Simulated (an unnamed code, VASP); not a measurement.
## In3Bi in two plane-wave programs

Wanted: the spread between two codes on one cell, functional and k mesh. The cell is generated by rule, not measured, and may not be a known phase. The cell is taken from a series of runs on this material, whose earlier steps may have relaxed, scaled, displaced or heated it; both programs get it as it stands.

Main program and level: unnamed code; plane waves, with VASP 6.6.1 beside it; PBEsol.

The structure was built from a prototype and need not be the compound's stable phase.

## Step 1: The starting structure

It takes space group Fm-3m (No. 225, cubic). The conventional cell has a = 7.586 Å, b = 7.586 Å, c = 7.586 Å, α = 90.00°, β = 90.00°, γ = 90.00°. Nearest to Bi lie 8 In at 3.29 Å. Nearest to In lie 4 Bi at 3.29 Å and 4 In at 3.29 Å. Nearest to In lie 8 In at 3.29 Å. Farther neighbours are not listed.

Coordinates:

```xyz
4
Lattice="0.0000 3.7932 3.7932 3.7932 0.0000 3.7932 3.7932 3.7932 0.0000" Properties=species:S:1:pos:R:3 pbc="T T T"
Bi    0.0000    0.0000    0.0000
In    1.8966    1.8966    1.8966
In    5.6898    5.6898    5.6898
In    3.7932    3.7932    3.7932
```

## Step 2: VASP: zone-centre phonons, PBEsol

Second derivatives magnify differences that forces hide, and they need a tight electronic threshold.

Lines of VASP's logs that name or quote its potential files are left out.

The input, INCAR:

```
SYSTEM = In3Bi
PREC = Accurate
ENCUT = 500
EDIFF = 1E-08
NELM = 120
ISMEAR = 1
SIGMA = 0.2
LREAL = .FALSE.
ALGO = Normal
GGA = PS
NBANDS = 33
LORBIT = 11
LWAVE = .FALSE.
LCHARG = .FALSE.
ISIF = 2
IBRION = 8
LASPH = .TRUE.
GGA_COMPAT = .FALSE.
KPAR = 2
```

The input, POSCAR:

```
In3Bi
1.0
    0.0000000000      3.7932103574      3.7932103574
    3.7932103574      0.0000000000      3.7932103574
    3.7932103574      3.7932103574      0.0000000000
Bi In
1 3
Direct
    0.0000000000      0.0000000000      0.0000000000
    0.2500000000      0.2500000000      0.2500000000
    0.7500000000      0.7500000000      0.7500000000
    0.5000000000      0.5000000000      0.5000000000
```

The input, KPOINTS:

```
Automatic mesh
0
Gamma
12 12 12
0 0 0
```

The projector-augmented-wave data sets are Bi_d and In_d (PBE family, release 64).

Launch:

```sh
mpirun -np 2 vasp_std
```

Numbers of over 12 decimals in the logs are rounded to 6 here.

Output:

```text
[banner, memory and clock lines left out]
running    2 mpi-ranks, on    1 nodes
 distrk:  each k-point on    1 cores,    2 groups
 distr:  one band on    1 cores,    1 groups

 POSCAR found type information on POSCAR BiIn
 POSCAR found :  2 types and       4 ions
|                                                                             |
|               ----> ADVICE to this user running VASP <----                  |
|                                                                             |
|     You enforced a specific xc type in the INCAR file but a different       |
|     [... a line on the potential file left out ...]
|     I HOPE YOU KNOW WHAT YOU ARE DOING!                                     |
|                                                                             |

 LDA part: xc-table for (Slater+PW92), standard interpolation
 POSCAR, INCAR and KPOINTS ok, starting setup
 FFT: planning ... GRIDC
 FFT: planning ... GRID_SOFT
 FFT: planning ... GRID
 WAVECAR not read
 entering main loop
       N       E                     dE             d eps       ncg     rms          rms(c)
DAV:   1     0.536402542827E+03    0.53640E+03   -0.26312E+04  4752   0.217E+03
DAV:   2     0.408815767251E+02   -0.49552E+03   -0.49020E+03  4752   0.513E+02
DAV:   3    -0.111937348603E+02   -0.52075E+02   -0.51614E+02  5663   0.196E+02
DAV:   4    -0.131742551527E+02   -0.19805E+01   -0.19768E+01  5567   0.426E+01
DAV:   5    -0.132817512226E+02   -0.10750E+00   -0.10749E+00  7763   0.799E+00    0.375E+00
DAV:   6    -0.131809698263E+02    0.10078E+00   -0.21637E-01  5874   0.616E+00    0.182E+00
DAV:   7    -0.131617464115E+02    0.19223E-01   -0.66238E-02  6331   0.294E+00    0.419E-01
DAV:   8    -0.131602445156E+02    0.15019E-02   -0.47702E-03  5633   0.806E-01    0.102E-01
DAV:   9    -0.131602036828E+02    0.40833E-04   -0.34799E-04  7254   0.156E-01    0.345E-02
DAV:  10    -0.131602039994E+02   -0.31654E-06   -0.31085E-05  6276   0.524E-02    0.514E-03
DAV:  11    -0.131602040431E+02   -0.43714E-07   -0.14821E-06  7700   0.118E-02    0.269E-03
DAV:  12    -0.131602037259E+02    0.31721E-06   -0.83432E-07  5558   0.647E-03    0.146E-03
DAV:  13    -0.131602037850E+02   -0.59101E-07   -0.81815E-08  5542   0.230E-03    0.527E-04
DAV:  14    -0.131602037218E+02    0.63141E-07   -0.43704E-09  2971   0.822E-04    0.302E-04
DAV:  15    -0.131602037203E+02    0.15325E-08   -0.21548E-09  2751   0.608E-04
   1 F= -.13160204E+02 E0= -.13156957E+02  d E =-.974051E-02
 Linear response reoptimize wavefunctions to high precision
DAV:   1    -0.131602037166E+02    0.36644E-08   -0.95444E-10  2748   0.249E-04
DAV:   2    -0.131602037167E+02   -0.85493E-10   -0.35434E-10  2647   0.190E-04
 Linear response DOF=           3
 Linear response progress:
  Degree of freedom:   1/  3
       N       E                     dE             d eps       ncg     rms          rms(c)
RMM:   1    -0.333820588135E+00   -0.33382E+00    0.22397E-01 16370   0.524E+00
RMM:   2    -0.342008349350E+00   -0.81878E-02   -0.34892E-02 16161   0.855E-01    0.423E-02
RMM:   3    -0.342515131491E+00   -0.50678E-03   -0.50490E-03 18724   0.320E-01    0.179E-02
RMM:   4    -0.342477011036E+00    0.38120E-04   -0.71501E-04 18973   0.129E-01    0.900E-03
RMM:   5    -0.342495545921E+00   -0.18535E-04   -0.12438E-04 18606   0.531E-02    0.482E-03
RMM:   6    -0.342505696411E+00   -0.10150E-04   -0.19128E-05 19412   0.223E-02    0.213E-03
RMM:   7    -0.342520455557E+00   -0.14759E-04   -0.42115E-06 19263   0.956E-03    0.724E-04
RMM:   8    -0.342522101732E+00   -0.16462E-05   -0.99129E-07 18700   0.408E-03    0.293E-04
RMM:   9    -0.342521865760E+00    0.23597E-06   -0.32482E-07 18633   0.184E-03    0.796E-05
RMM:  10    -0.342521274459E+00    0.59130E-06   -0.29165E-07 19486   0.862E-04    0.811E-05
RMM:  11    -0.342521524636E+00   -0.25018E-06   -0.22173E-07 19469   0.429E-04    0.393E-05
RMM:  12    -0.342521720535E+00   -0.19590E-06   -0.81965E-08 20239   0.240E-04    0.106E-05
RMM:  13    -0.342521664458E+00    0.56077E-07   -0.10959E-07 20095   0.154E-04    0.134E-05
RMM:  14    -0.342521659699E+00    0.47588E-08   -0.74790E-08 20382   0.117E-04    0.188E-05
 first order change of Fermi-energy   0.58223E-04
 force on displaced ion       1 direction 1 :  -2.226   0.000   0.000
 Linear response progress:
  Degree of freedom:   2/  3
       N       E                     dE             d eps       ncg     rms          rms(c)
RMM:   1    -0.237416907489E+00   -0.23742E+00   -0.15407E-01 25126   0.331E+00
RMM:   2    -0.239549644000E+00   -0.21327E-02   -0.16691E-02 29873   0.820E-01    0.673E-02
RMM:   3    -0.239653074342E+00   -0.10343E-03   -0.19121E-03 33520   0.266E-01    0.208E-02
RMM:   4    -0.239547023540E+00    0.10605E-03   -0.17757E-04 33099   0.955E-02    0.188E-02
RMM:   5    -0.239533937262E+00    0.13086E-04   -0.33790E-05 29837   0.409E-02    0.898E-03
RMM:   6    -0.239519739901E+00    0.14197E-04   -0.28291E-06 33702   0.193E-02    0.147E-03
RMM:   7    -0.239518344024E+00    0.13959E-05    0.12663E-06 29493   0.866E-03    0.103E-03
RMM:   8    -0.239514479798E+00    0.38642E-05    0.12692E-06 31284   0.369E-03    0.274E-04
RMM:   9    -0.239514099172E+00    0.38063E-06    0.19759E-06 33873   0.184E-03    0.365E-04
RMM:  10    -0.239513853020E+00    0.24615E-06    0.10813E-06 31821   0.895E-04    0.239E-04
RMM:  11    -0.239513459795E+00    0.39323E-06    0.12262E-06 33990   0.442E-04    0.454E-05
RMM:  12    -0.239513709738E+00   -0.24994E-06    0.78767E-07 33115   0.255E-04    0.894E-05
RMM:  13    -0.239513759702E+00   -0.49963E-07    0.34212E-07 34015   0.150E-04    0.163E-04
RMM:  14    -0.239513711382E+00    0.48320E-07    0.20463E-07 31539   0.112E-04    0.408E-05
RMM:  15    -0.239513725923E+00   -0.14541E-07    0.95944E-08 36025   0.835E-05    0.269E-05
RMM:  16    -0.239513729689E+00   -0.37654E-08    0.38411E-08 35553   0.708E-05    0.239E-05
 first order change of Fermi-energy   0.28197E-05
 force on displaced ion       2 direction 1 :  -1.765   0.000   0.000
 Linear response progress:
  Degree of freedom:   3/  3
       N       E                     dE             d eps       ncg     rms          rms(c)
RMM:   1    -0.237330788538E+00   -0.23733E+00   -0.15573E-01 14366   0.302E+00
RMM:   2    -0.239669510802E+00   -0.23387E-02   -0.16608E-02 17178   0.731E-01    0.650E-02
RMM:   3    -0.239763381013E+00   -0.93870E-04   -0.15879E-03 19063   0.235E-01    0.207E-02
RMM:   4    -0.239663462819E+00    0.99918E-04   -0.16371E-04 19003   0.795E-02    0.169E-02
RMM:   5    -0.239646798268E+00    0.16665E-04   -0.24365E-05 18696   0.314E-02    0.694E-03
RMM:   6    -0.239637879722E+00    0.89185E-05   -0.43218E-06 19206   0.133E-02    0.140E-03
RMM:   7    -0.239636271306E+00    0.16084E-05   -0.91255E-07 18079   0.549E-03    0.661E-04
RMM:   8    -0.239633505370E+00    0.27659E-05   -0.20571E-07 18795   0.236E-03    0.270E-04
RMM:   9    -0.239632279361E+00    0.12260E-05    0.33432E-07 18922   0.113E-03    0.164E-04
RMM:  10    -0.239631644603E+00    0.63476E-06    0.24079E-07 19016   0.549E-04    0.595E-05
RMM:  11    -0.239632271868E+00   -0.62726E-06    0.81143E-08 19073   0.293E-04    0.920E-05
RMM:  12    -0.239632369768E+00   -0.97900E-07    0.29544E-08 19712   0.176E-04    0.237E-04
RMM:  13    -0.239632121976E+00    0.24779E-06    0.11843E-07 18601   0.121E-04    0.575E-05
RMM:  14    -0.239632130993E+00   -0.90171E-08    0.58900E-08 20324   0.888E-05    0.613E-05
 first order change of Fermi-energy  -0.80577E-04
 force on displaced ion       4 direction 1 :  -1.562   0.000   0.000
 Linear response finished
```

OUTCAR, selected parts (step 2):

```text
ion  position               nearest neighbor table
   1  0.000  0.000  0.000-   3 3.29   3 3.29   3 3.29   2 3.29   3 3.29   2 3.29   2 3.29   2 3.29
                             4 3.79   4 3.79   4 3.79   4 3.79   4 3.79   4 3.79
   2  0.250  0.250  0.250-   1 3.29   1 3.29   1 3.29   1 3.29   4 3.29   4 3.29   4 3.29   4 3.29
                             3 3.79   3 3.79   3 3.79   3 3.79   3 3.79   3 3.79
   3  0.750  0.750  0.750-   4 3.29   4 3.29   4 3.29   1 3.29   4 3.29   1 3.29   1 3.29   1 3.29
                             2 3.79   2 3.79   2 3.79   2 3.79   2 3.79   2 3.79
   4  0.500  0.500  0.500-   2 3.29   2 3.29   2 3.29   2 3.29   3 3.29   3 3.29   3 3.29   3 3.29
                             1 3.79   1 3.79   1 3.79   1 3.79   1 3.79   1 3.79

  LATTYP: Found a face centered cubic cell.
 ALAT       =     7.5864207148

 Subroutine GETGRP returns: Found 48 space group operations
 (whereof 48 operations were pure point group operations)

The static configuration has the point symmetry O_h .

 Found     72 irreducible k-points:

   k-points           NKPTS =     72   k-points in BZ     NKDIM =     72   number of bands    NBANDS=     33

   dimension x,y,z NGX =    40 NGY =   40 NGZ =   40
   dimension x,y,z NGXF=    80 NGYF=   80 NGZF=   80

   ENCUT  =  500.0 eV  36.75 Ry    6.06 a.u.   9.78  9.78  9.78*2*pi/ulx,y,z

   NELECT =      54.0000    total number of electrons

 k-points in reciprocal lattice and weights: Automatic mesh
   0.00000000  0.00000000  0.00000000       0.001
   0.08333333  0.00000000  0.00000000       0.005
   0.16666667  0.00000000  0.00000000       0.005
   0.25000000  0.00000000  0.00000000       0.005
   0.33333333  0.00000000  0.00000000       0.005
   0.41666667  0.00000000  0.00000000       0.005
   0.50000000  0.00000000  0.00000000       0.002
   0.08333333  0.08333333  0.00000000       0.003
   0.16666667  0.08333333  0.00000000       0.014
[...]
-0.33333333  0.50000000  0.16666667       0.007
  -0.25000000  0.50000000  0.25000000       0.003

 average (electrostatic) potential at core
       1-103.1720       2 -93.5050       3 -93.5050       4 -93.5218

  Total       -0.0302873     -0.0302873     -0.0302873     -0.0000000      0.0000000      0.0000000
  in kB       -0.4445493     -0.4445493     -0.4445493     -0.0000000      0.0000000      0.0000000
  external PRESSURE =      -0.4445493 kB  Pullay stress =       0.0000000 kB

  energy-cutoff  :      500.00
  volume of cell :      109.16
      direct lattice vectors                 reciprocal lattice vectors
     0.000000000  3.793210357  3.793210357    -0.131814467  0.131814467  0.131814467
     3.793210357  0.000000000  3.793210357     0.131814467 -0.131814467  0.131814467
     3.793210357  3.793210357  0.000000000     0.131814467  0.131814467 -0.131814467

 POSITION                                       TOTAL-FORCE (eV/Angst)
 -----------------------------------------------------------------------------------
      0.00000      0.00000      0.00000        -0.000000      0.000000      0.000000
      1.89661      1.89661      1.89661         0.000000      0.000000      0.000000
      5.68982      5.68982      5.68982        -0.000000     -0.000000     -0.000000
      3.79321      3.79321      3.79321        -0.000000      0.000000      0.000000
 -----------------------------------------------------------------------------------
    total drift:                               -0.000000      0.000000      0.000000

 Eigenvectors and eigenvalues of the dynamical matrix
 ----------------------------------------------------

   1 f  =    2.420747 THz    15.210000 2PiTHz   80.747419 cm-1    10.011400 meV
             X         Y         Z           dx          dy          dz
      0.000000  0.000000  0.000000    -0.431011    0.086685   -0.000000
      1.896605  1.896605  1.896605     0.527828   -0.106156    0.000000
      5.689816  5.689816  5.689816     0.527828   -0.106156   -0.000000
      3.793210  3.793210  3.793210    -0.467065    0.093936    0.000000

   2 f  =    2.420747 THz    15.210000 2PiTHz   80.747419 cm-1    10.011400 meV
             X         Y         Z           dx          dy          dz
      0.000000  0.000000  0.000000     0.000000    0.000000   -0.439641
      1.896605  1.896605  1.896605    -0.000000    0.000000    0.538397
      5.689816  5.689816  5.689816    -0.000000    0.000000    0.538397
      3.793210  3.793210  3.793210     0.000000   -0.000000   -0.476417

   3 f  =    2.420747 THz    15.210000 2PiTHz   80.747419 cm-1    10.011400 meV
             X         Y         Z           dx          dy          dz
      0.000000  0.000000  0.000000    -0.086685   -0.431011    0.000000
      1.896605  1.896605  1.896605     0.106156    0.527828    0.000000
      5.689816  5.689816  5.689816     0.106156    0.527828   -0.000000
      3.793210  3.793210  3.793210    -0.093936   -0.467065    0.000000

   4 f  =    2.020529 THz    12.695359 2PiTHz   67.397595 cm-1     8.356233 meV
             X         Y         Z           dx          dy          dz
      0.000000  0.000000  0.000000    -0.000000    0.000000    0.000000
      1.896605  1.896605  1.896605     0.343134    0.200554   -0.584839
      5.689816  5.689816  5.689816    -0.343134   -0.200554    0.584839
      3.793210  3.793210  3.793210    -0.000000   -0.000000    0.000000

   5 f  =    2.020529 THz    12.695359 2PiTHz   67.397595 cm-1     8.356233 meV
             X         Y         Z           dx          dy          dz
      0.000000  0.000000  0.000000    -0.000000    0.000000    0.000000
      1.896605  1.896605  1.896605     0.577565    0.134709    0.385061
      5.689816  5.689816  5.689816    -0.577565   -0.134709   -0.385061
      3.793210  3.793210  3.793210     0.000000   -0.000000    0.000000

   6 f  =    2.020529 THz    12.695359 2PiTHz   67.397595 cm-1     8.356233 meV
             X         Y         Z           dx          dy          dz
      0.000000  0.000000  0.000000    -0.000000   -0.000000    0.000000
      1.896605  1.896605  1.896605    -0.220630    0.664554    0.098443
      5.689816  5.689816  5.689816     0.220630   -0.664554   -0.098443
      3.793210  3.793210  3.793210     0.000000    0.000000    0.000000

   7 f  =    1.870634 THz    11.753543 2PiTHz   62.397650 cm-1     7.736319 meV
             X         Y         Z           dx          dy          dz
      0.000000  0.000000  0.000000     0.000000    0.000000   -0.648305
      1.896605  1.896605  1.896605    -0.000000    0.000000    0.069364
      5.689816  5.689816  5.689816    -0.000000    0.000000    0.069364
      3.793210  3.793210  3.793210     0.000000   -0.000000    0.755035

   8 f  =    1.870634 THz    11.753543 2PiTHz   62.397650 cm-1     7.736319 meV
             X         Y         Z           dx          dy          dz
      0.000000  0.000000  0.000000     0.578397   -0.292841   -0.000000
      1.896605  1.896605  1.896605    -0.061884    0.031332    0.000000
      5.689816  5.689816  5.689816    -0.061884    0.031332   -0.000000
      3.793210  3.793210  3.793210    -0.673619    0.341051    0.000000

   9 f  =    1.870634 THz    11.753543 2PiTHz   62.397650 cm-1     7.736319 meV
             X         Y         Z           dx          dy          dz
      0.000000  0.000000  0.000000     0.292841    0.578397    0.000000
      1.896605  1.896605  1.896605    -0.031332   -0.061884    0.000000
      5.689816  5.689816  5.689816    -0.031332   -0.061884   -0.000000
      3.793210  3.793210  3.793210    -0.341051   -0.673619    0.000000

  10 f/i=    0.018163 THz     0.114121 2PiTHz    0.605852 cm-1     0.075116 meV
             X         Y         Z           dx          dy          dz
      0.000000  0.000000  0.000000     0.278434   -0.555780    0.000000
      1.896605  1.896605  1.896605     0.202959   -0.405124    0.000000
      5.689816  5.689816  5.689816     0.202959   -0.405124    0.000000
      3.793210  3.793210  3.793210     0.201784   -0.402780    0.000000

  11 f/i=    0.018163 THz     0.114121 2PiTHz    0.605852 cm-1     0.075116 meV
             X         Y         Z           dx          dy          dz
      0.000000  0.000000  0.000000     0.000000    0.000000   -0.621624
      1.896605  1.896605  1.896605    -0.000000    0.000000   -0.453120
      5.689816  5.689816  5.689816    -0.000000    0.000000   -0.453120
      3.793210  3.793210  3.793210     0.000000   -0.000000   -0.450498

  12 f/i=    0.018163 THz     0.114121 2PiTHz    0.605852 cm-1     0.075116 meV
             X         Y         Z           dx          dy          dz
      0.000000  0.000000  0.000000    -0.555780   -0.278434    0.000000
      1.896605  1.896605  1.896605    -0.405124   -0.202959    0.000000
      5.689816  5.689816  5.689816    -0.405124   -0.202959   -0.000000
      3.793210  3.793210  3.793210    -0.402780   -0.201784    0.000000

 ELASTIC MODULI CONTR FROM IONIC RELAXATION (kBar)
 Direction    XX          YY          ZZ          XY          YZ          ZX
 --------------------------------------------------------------------------------
 XX          -0.0000     -0.0000      0.0000      0.0000     -0.0000     -0.0000
 YY          -0.0000     -0.0000      0.0000      0.0000     -0.0000     -0.0000
 ZZ           0.0000      0.0000     -0.0000     -0.0000      0.0000      0.0000
 XY           0.0000      0.0000     -0.0000    -67.9605      0.0000      0.0000
 YZ          -0.0000     -0.0000      0.0000      0.0000    -67.9605     -0.0000
 ZX          -0.0000     -0.0000      0.0000      0.0000     -0.0000    -67.9605
 --------------------------------------------------------------------------------
```

(Continued in part 2 of 2.)

[Lines on the potential files, build, host, timing and source positions are cut from VASP's logs without a mark.]

[Logs are printed without paths, hosts, clocks, repeated set-up lines and the standing remarks that a program may print on its own settings, such as how far it seeks lower states.]

[Hosts, paths, dates, database ids (printed as entryN), source tags and the programs' standing remarks are cut or masked in the printed files.]

[VASP runs that did not converge can be left out without a line of their own.]
